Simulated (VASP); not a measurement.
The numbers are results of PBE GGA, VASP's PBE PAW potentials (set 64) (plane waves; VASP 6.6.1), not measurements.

VASP input:

### INCAR
```
SYSTEM = MoSe2
PREC = Accurate; ENCUT = 400; LREAL = F
LASPH = T
EDIFF = 1E-7; NELM = 100; ALGO = Normal
LMAXMIX = 4
ISMEAR = -5
GGA = PE
ISIF = 2
LWAVE = F; LCHARG = T; LORBIT = 11
NEDOS = 601
LEFG = T
```

### KPOINTS
```
kpoints
0
G
  9 9 2
```

File POSCAR:
```
MoSe2
14.0405940
  0.1182322913  -0.2047843664   0.0000000000
  0.1182322913   0.2047843664   0.0000000000
  0.0000000000   0.0000000000   1.0000000148
Mo Se
2 4
Cartesian
  0.1182322913   0.0682615920   0.2500000037
  0.1182322913  -0.0682615920   0.7500000111
  0.1182322913   0.0682615920   0.8690253377
  0.1182322913  -0.0682615920   0.3690253303
  0.1182322913  -0.0682615920   0.1309746771
  0.1182322913   0.0682615920   0.6309746846
```

POTCAR, in this order: Mo_sv Se (PBE.64 set). Program: vasp_std.

Q: What will the output report for the number of irreducible k-points (NKPTS), number of bands (NBANDS), largest plane-wave count, number of space-group operations, FFT grid (NGX, NGY, NGZ)?

A: 
The number of irreducible k-points (NKPTS) is 24 and the number of bands (NBANDS) is 31. The largest plane-wave count is 2482 and the number of space-group operations is 24. The FFT grid (NGX, NGY, NGZ) is 24 × 24 × 96.

The compound is MoSe2 in the 2H layered structure. It was relaxed first, which changed the volume by +11 % from the starting cell. Most of this is a wider gap between the layers, since PBE without a dispersion correction barely binds them.
